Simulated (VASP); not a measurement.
These are PBE GGA, VASP's PBE PAW potentials (set 64) (plane waves; VASP 6.6.1) values and carry that method's errors.

Input for VASP

### KPOINTS
```
Automatic mesh
0
Gamma
11 11 6
0 0 0
```

### POSCAR
```
TiSe2
1
    1.6406733324    -2.8417297495     0.0000000000
    1.6406733324     2.8417297495    -0.0000000000
   -0.0000000000     0.0000000000     5.4761608819
Ti Se
1 2
Direct
  0.0000000000   0.0000000000   0.0000000000
  0.3333330000   0.6666670000   0.2897739176
  0.6666670000   0.3333330000   0.7102260824
```

### INCAR
```
ALGO  =  Normal
EDIFF  =  1E-6
EDIFFG  =  -0.02
ENCUT  =  500
GGA  =  PE
IBRION  =  2
ISIF  =  3
ISMEAR  =  1
LASPH  =  .True.
LCHARG  =  .False.
LMAXMIX  =  4
LREAL  =  .False.
LWAVE  =  .False.
NELM  =  100
NSW  =  40
PREC  =  Accurate
PSTRESS  =  300
SIGMA  =  0.1
SYSTEM  =  TiSe2
```

POTCAR, in this order: Ti_sv Se (PBE.64 set). Program: vasp_std.

The resulting files:

**OSZICAR**
```
       N       E                     dE             d eps       ncg     rms          rms(c)
DAV:   1     0.201121908111E+03    0.20112E+03   -0.11715E+04  2688   0.150E+03
DAV:   2    -0.554973690515E+00   -0.20168E+03   -0.19942E+03  2904   0.386E+02
DAV:   3    -0.189427187740E+02   -0.18388E+02   -0.17967E+02  4184   0.102E+02
DAV:   4    -0.194019183777E+02   -0.45920E+00   -0.45909E+00  3184   0.168E+01
DAV:   5    -0.194171006372E+02   -0.15182E-01   -0.15181E-01  4296   0.264E+00    0.138E+01
DAV:   6    -0.185671321539E+02    0.84997E+00   -0.32027E+01  3512   0.439E+01    0.861E+00
DAV:   7    -0.175857171091E+02    0.98142E+00   -0.16924E+01  3640   0.282E+01    0.499E+00
DAV:   8    -0.174564085182E+02    0.12931E+00   -0.17083E+00  3352   0.109E+01    0.120E+00
DAV:   9    -0.174496582069E+02    0.67503E-02   -0.12555E-01  3416   0.324E+00    0.365E-01
DAV:  10    -0.174503438488E+02   -0.68564E-03   -0.53324E-03  3048   0.717E-01    0.980E-02
DAV:  11    -0.174504432081E+02   -0.99359E-04   -0.20959E-03  4072   0.366E-01    0.983E-02
DAV:  12    -0.174503628623E+02    0.80346E-04   -0.32277E-04  3392   0.127E-01    0.430E-02
DAV:  13    -0.174503612755E+02    0.15869E-05   -0.64452E-05  3448   0.659E-02    0.861E-03
DAV:  14    -0.174503603541E+02    0.92137E-06   -0.19434E-06  1928   0.110E-02
   1 F= -.78889544E+01 E0= -.78888752E+01  d E =-.788895E+01
       N       E                     dE             d eps       ncg     rms          rms(c)
DAV:   1    -0.205609060383E+02   -0.31105E+01   -0.13463E+02  2744   0.147E+02    0.210E+01
DAV:   2    -0.166648916970E+02    0.38960E+01   -0.27824E+01  3368   0.655E+01    0.619E+00
DAV:   3    -0.158910634594E+02    0.77383E+00   -0.98170E+00  3256   0.225E+01    0.480E+00
DAV:   4    -0.155501280535E+02    0.34094E+00   -0.29561E+00  3336   0.173E+01    0.177E+00
DAV:   5    -0.156031562181E+02   -0.53028E-01   -0.27609E-01  3256   0.484E+00    0.821E-01
DAV:   6    -0.156315358660E+02   -0.28380E-01   -0.53125E-02  4464   0.120E+00    0.623E-01
DAV:   7    -0.156445021820E+02   -0.12966E-01   -0.17316E-02  3384   0.943E-01    0.110E-01
DAV:   8    -0.156462744763E+02   -0.17723E-02   -0.87300E-03  4224   0.439E-01    0.145E-01
DAV:   9    -0.156464098197E+02   -0.13534E-03   -0.40515E-04  2840   0.196E-01    0.405E-02
DAV:  10    -0.156464057685E+02    0.40511E-05   -0.65164E-05  3696   0.676E-02    0.168E-02
DAV:  11    -0.156464060714E+02   -0.30286E-06   -0.27173E-06  2664   0.190E-02
   2 F= -.75791143E+01 E0= -.75790369E+01  d E =0.309840E+00
       N       E                     dE             d eps       ncg     rms          rms(c)
DAV:   1    -0.196453318184E+02   -0.39989E+01   -0.64194E+01  2736   0.113E+02    0.169E+01
DAV:   2    -0.198362514865E+02   -0.19092E+00   -0.72944E+01  3664   0.762E+01    0.825E+00
DAV:   3    -0.170927892225E+02    0.27435E+01   -0.12504E+01  3528   0.277E+01    0.223E+00
DAV:   4    -0.170386429810E+02    0.54146E-01   -0.17526E+00  3360   0.720E+00    0.144E+00
DAV:   5    -0.170230934676E+02    0.15550E-01   -0.92510E-01  3512   0.714E+00    0.122E+00
DAV:   6    -0.170307155732E+02   -0.76221E-02   -0.24099E-01  3440   0.444E+00    0.434E-01
DAV:   7    -0.170299842486E+02    0.73132E-03   -0.24006E-02  3864   0.132E+00    0.229E-01
DAV:   8    -0.170321140844E+02   -0.21298E-02   -0.56852E-03  3048   0.631E-01    0.870E-02
DAV:   9    -0.170321656435E+02   -0.51559E-04   -0.16385E-03  3344   0.298E-01    0.923E-02
DAV:  10    -0.170321589231E+02    0.67204E-05   -0.41018E-04  3456   0.178E-01    0.209E-02
DAV:  11    -0.170321549956E+02    0.39275E-05   -0.17454E-05  2888   0.362E-02    0.538E-03
DAV:  12    -0.170321554221E+02   -0.42648E-06   -0.14028E-06  1872   0.104E-02
   3 F= -.79899959E+01 E0= -.79899215E+01  d E =-.101042E+00
       N       E                     dE             d eps       ncg     rms          rms(c)
DAV:   1    -0.170161657518E+02    0.15989E-01   -0.16560E-02  2744   0.170E+00    0.241E-01
DAV:   2    -0.170158668299E+02    0.29892E-03   -0.87961E-03  3656   0.908E-01    0.105E-01
DAV:   3    -0.170155564928E+02    0.31034E-03   -0.32772E-03  3520   0.392E-01    0.567E-02
DAV:   4    -0.170155109342E+02    0.45559E-04   -0.31858E-04  3016   0.172E-01    0.131E-02
DAV:   5    -0.170155195457E+02   -0.86114E-05   -0.36164E-05  3520   0.409E-02    0.971E-03
DAV:   6    -0.170155229638E+02   -0.34181E-05   -0.55948E-06  3400   0.123E-02    0.742E-03
DAV:   7    -0.170155257043E+02   -0.27405E-05   -0.39741E-06  3232   0.144E-02    0.190E-03
DAV:   8    -0.170155256082E+02    0.96086E-07   -0.10523E-06  1720   0.671E-03
   4 F= -.79901346E+01 E0= -.79900600E+01  d E =-.101180E+00
       N       E                     dE             d eps       ncg     rms          rms(c)
DAV:   1    -0.169626936846E+02    0.52832E-01   -0.13047E+00  2728   0.113E+01    0.111E+00
DAV:   2    -0.169549187581E+02    0.77749E-02   -0.20134E-01  3000   0.456E+00    0.575E-01
DAV:   3    -0.169495631355E+02    0.53556E-02   -0.64064E-02  3472   0.172E+00    0.342E-01
DAV:   4    -0.169479104309E+02    0.16527E-02   -0.12690E-02  3744   0.105E+00    0.157E-01
DAV:   5    -0.169480603382E+02   -0.14991E-03   -0.96984E-04  3312   0.304E-01    0.706E-02
DAV:   6    -0.169481566887E+02   -0.96350E-04   -0.33543E-04  4176   0.949E-02    0.282E-02
DAV:   7    -0.169481638165E+02   -0.71278E-05   -0.24454E-05  2960   0.362E-02    0.976E-03
DAV:   8    -0.169481650722E+02   -0.12557E-05   -0.47792E-06  3224   0.185E-02    0.176E-03
DAV:   9    -0.169481650785E+02   -0.62969E-08   -0.18945E-07  1432   0.403E-03
   5 F= -.80060009E+01 E0= -.80060968E+01  d E =-.158664E-01
       N       E                     dE             d eps       ncg     rms          rms(c)
DAV:   1    -0.169195819683E+02    0.28583E-01   -0.19597E-01  2744   0.439E+00    0.433E-01
DAV:   2    -0.169184692330E+02    0.11127E-02   -0.31977E-02  3040   0.181E+00    0.230E-01
DAV:   3    -0.169175915546E+02    0.87768E-03   -0.10188E-02  3488   0.686E-01    0.134E-01
DAV:   4    -0.169173416316E+02    0.24992E-03   -0.18514E-03  3744   0.403E-01    0.607E-02
DAV:   5    -0.169173659838E+02   -0.24352E-04   -0.14282E-04  3344   0.114E-01    0.277E-02
DAV:   6    -0.169173804384E+02   -0.14455E-04   -0.52019E-05  4136   0.369E-02    0.108E-02
DAV:   7    -0.169173815864E+02   -0.11480E-05   -0.34876E-06  2760   0.139E-02    0.350E-03
DAV:   8    -0.169173818262E+02   -0.23982E-06   -0.55102E-07  1408   0.670E-03
   6 F= -.80072883E+01 E0= -.80074377E+01  d E =-.171537E-01
```

**OUTCAR**
```
------------------------ aborting loop because EDIFF is reached ----------------------------------------
  FORCE on cell =-STRESS in cart. coord.  units (eV):
  Direction    XX          YY          ZZ          XY          YZ          ZX
  --------------------------------------------------------------------------------------
  Total        8.9313856      8.9313873      8.8538578      0.0000000      0.0000000     -0.0000000
  in kB      300.7168998    300.7169547    298.1065614      0.0000000      0.0000000     -0.0000000
  external PRESSURE =      -0.1531947 kB  Pullay stress =     300.0000000 kB
  volume of cell :       47.59
      direct lattice vectors                 reciprocal lattice vectors
     1.598501962 -2.768686868 -0.000000000     0.312792860 -0.180591025 -0.000000000
     1.598501962  2.768686868 -0.000000000     0.312792860  0.180591025  0.000000000
     0.000000000 -0.000000000  5.375942048     0.000000000  0.000000000  0.186013910
  FREE ENERGIE OF THE ION-ELECTRON SYSTEM (eV)
  ---------------------------------------------------
  free  energy   TOTEN  =       -16.9173818262 eV

  energy  without entropy=      -16.9178300303  energy(sigma->0) =      -16.91753123
  enthalpy is  TOTEN    =        -8.0072883344 eV   P V=        8.9100934918

 reached required accuracy - stopping structural energy minimisation
```
(Selected blocks of OUTCAR.)

**CONTCAR**
```
TiSe2
   1.00000000000000
     1.5985019624108145   -2.7686868678508456   -0.0000000000000000
     1.5985019624108145    2.7686868678508456   -0.0000000000000000
     0.0000000000000000   -0.0000000000000000    5.3759420482799003
  Ti              Se
     1     2
Direct
     0.0000000000000000    0.0000000000000000    0.0000000000000000
     0.3333330000000032    0.6666669999999968    0.2949287090005457
     0.6666669999999968    0.3333330000000032    0.7050712909994542
```

File OUTCAR:
```
 val. band max:        8.4838918269   @ k =   0.3636   0.0000   0.0000

 cond. band min:       8.5319768989   @ k =   0.3636   0.0000   0.5000


 Fermi energy:         8.4882435604

 k-point     1 :       0.0000    0.0000    0.0000
  band No.  band energies     occupation
      1     -48.3099      2.00000
      2     -24.6664      2.00000
      3     -24.5260      2.00000
      4     -24.5260      2.00000
      5      -7.6138      2.00000
      6      -4.5493      2.00000
      7       1.1944      2.00000
      8       6.4695      2.00000
      9       6.4695      2.00000
     10       8.7674     -0.00057
     11       9.4317     -0.00000
     12       9.4317     -0.00000
     13       9.9202     -0.00000
     14       9.9774     -0.00000
     15       9.9774     -0.00000
     16      11.9981      0.00000

 k-point     2 :       0.0909    0.0000    0.0000
  band No.  band energies     occupation
      1     -48.3075      2.00000
      2     -24.6611      2.00000
      3     -24.5477      2.00000
      4     -24.5307      2.00000
      5      -7.4765      2.00000
      6      -4.4987      2.00000
      7       1.3559      2.00000
      8       6.1248      2.00000
      9       6.4866      2.00000
     10       8.3485      2.06371
     11       8.8944     -0.00000
     12       8.9165     -0.00000
     13       9.4485     -0.00000
     14      10.0201     -0.00000
     15      10.2069     -0.00000
     16      12.1757      0.00000

 k-point     3 :       0.1818    0.0000    0.0000
  band No.  band energies     occupation
      1     -48.3010      2.00000
      2     -24.6472      2.00000
      3     -24.6053      2.00000
      4     -24.5434      2.00000
      5      -7.0761      2.00000
      6      -4.3620      2.00000
      7       1.8169      2.00000
      8       5.2338      2.00000
      9       6.5098      2.00000
     10       6.6671      2.00000
     11       8.1683      2.00006
     12       8.4208      1.90102
     13       8.8077     -0.00006
...
```

Energy and stress use the plane-wave basis of the starting cell. Without a dispersion term in the relaxation, distances and binding between the weakly bound layers, chains or molecules are unreliable, and so is what depends on them.

The compound is TiSe2 in the 1T layered structure. This run relaxes it under an external pressure of 30 GPa. Symmetry was kept, so distortions that lower it aren't found.
